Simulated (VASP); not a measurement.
A convergence study with VASP on Cd (space group no. 194 when undisturbed): a few settings are varied, all else stays as given below, so the limit is that of these other settings. One atom is moved off its site, so that forces are finite. E is the energy extrapolated to zero smearing, not the free energy. SIGMA is the width of the Gaussian smearing in eV.

```
Cd
1.0
    1.48553    -2.57301     0.00000
    1.48553     2.57301     0.00000
    0.00000     0.00000     5.60314
Cd
2
Cartesian
  1.48553   0.85767   1.45079
  1.48553  -0.85767   4.20235
```

All values below come from PBE GGA, VASP's PBE PAW potentials (set 64) (plane waves; VASP). The last row used: 300 eV cut-off, 21×21×10 Γ-centred mesh, Gaussian smearing of 0.010 eV, potentials Cd.

```tsv
setting	E (eV/atom)	pressure (GPa)	largest force (eV/Å)	irreducible k-points
SIGMA = 1.0	(withheld)	(withheld)	(withheld)	436
SIGMA = 0.5	(withheld)	(withheld)	(withheld)	436
SIGMA = 0.3	-0.7300	3.83	0.113	436
SIGMA = 0.2	-0.7302	3.76	0.113	436
SIGMA = 0.1	-0.7301	3.72	0.113	436
SIGMA = 0.05	-0.7301	3.71	0.113	436
SIGMA = 0.02	-0.7301	3.71	0.113	436
SIGMA = 0.01	-0.7301	3.71	0.113	436
```

Problem. What belongs in the gaps?

Solution. 
- SIGMA = 1.0, E (eV/atom): -0.7245
- SIGMA = 1.0, pressure (GPa): 4.67
- SIGMA = 1.0, largest force (eV/Å): 0.115
- SIGMA = 0.5, E (eV/atom): -0.7290
- SIGMA = 0.5, pressure (GPa): 4.01
- SIGMA = 0.5, largest force (eV/Å): 0.114

Left out are rungs that failed or repeat a setting and relaxations that didn't move; long series are thinned to 24 rows.

The structure is a typed Cd crystal (space group no. 194). The cell was not relaxed at this level, and one atom is displaced from its ideal site.
